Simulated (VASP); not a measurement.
```xyz
4
Lattice="1.2332 -2.1360 0.0000 1.2332 2.1360 0.0000 0.0000 0.0000 7.9277" Properties=species:S:1:pos:R:3 pbc="T T T"
C      0.0000     0.0000     1.9819
C      0.0000     0.0000     5.9458
C      1.2332     0.7120     1.9819
C      1.2332    -0.7120     5.9458
```

The numbers are results of PBE GGA, VASP's PBE PAW potentials (set 64) (plane waves; VASP 6.6.1), not measurements. Settings: 620 eV cut-off, 10×10×3 Γ-centred mesh, Gaussian smearing of 0.050 eV, potentials C.

Energy and stress use the plane-wave basis of the starting cell. Without a dispersion term in the relaxation, distances and binding between the weakly bound layers, chains or molecules are unreliable, and so is what depends on them.

### Question
The ions, cell shape and volume at an external pressure of 5.0 GPa are relaxed. What does this cell relax into?

### Answer

```xyz
4
Lattice="1.2279 -2.1268 0.0000 1.2279 2.1268 0.0000 0.0000 0.0000 6.5165" Properties=species:S:1:pos:R:3 pbc="T T T"
C      1.2279     2.1268     1.6291
C      0.0000     0.0000     4.8874
C      1.2279     0.7089     1.6291
C      1.2279    -0.7089     4.8874
```
Space group P6_3/mmc (194), at a tolerance of 0.03 Å.

### Question
How do energy and volume change from the first to the last step?

### Answer
The energy (σ→0) changes by +19.5 meV/atom and the volume by -18.5 %, in 10 ionic steps.

The compound is C in the graphite structure. This run relaxes it under an external pressure of 5 GPa. Symmetry was kept, so distortions that lower it aren't found.
